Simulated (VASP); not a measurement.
Be₂C (antifluorite) relaxed at rising pressure, in one space group throughout; other phases were not tried. The pressures are those reached. All values below come from PBEsol GGA, VASP's PBE PAW potentials (set 64) (plane waves; VASP).

```json
[
 {"P (GPa)": "-0.37", "V (Å³/atom)": "6.705", "k-mesh": "9×9×9"},
 {"P (GPa)": "5.02", "V (Å³/atom)": "6.537", "k-mesh": "9×9×9"},
 {"P (GPa)": "10.02", "V (Å³/atom)": "6.398", "k-mesh": "9×9×9"},
 {"P (GPa)": "20.03", "V (Å³/atom)": "6.152", "k-mesh": "9×9×9"},
 {"P (GPa)": "30.02", "V (Å³/atom)": "5.943", "k-mesh": "9×9×9"}
]
```

**Question.** Fit an equation of state and predict the volume at 44.98 GPa.

**Answer.** Least squares on the third-order Birch-Murnaghan form, P = (3B0/2)(y⁷ − y⁵)[1 + (3/4)(B′ − 4)(y² − 1)] with y = (V0/V)^(1/3), gives V0 = 6.693 Å³/atom, B0 = 205 GPa and B′ = 3.5, and so 5.678 Å³/atom. The run gave 5.677 Å³/atom, -0.0 % from the fit.

Pressures at which the relaxation failed are left out.

The compound is Be2C in the antifluorite structure.
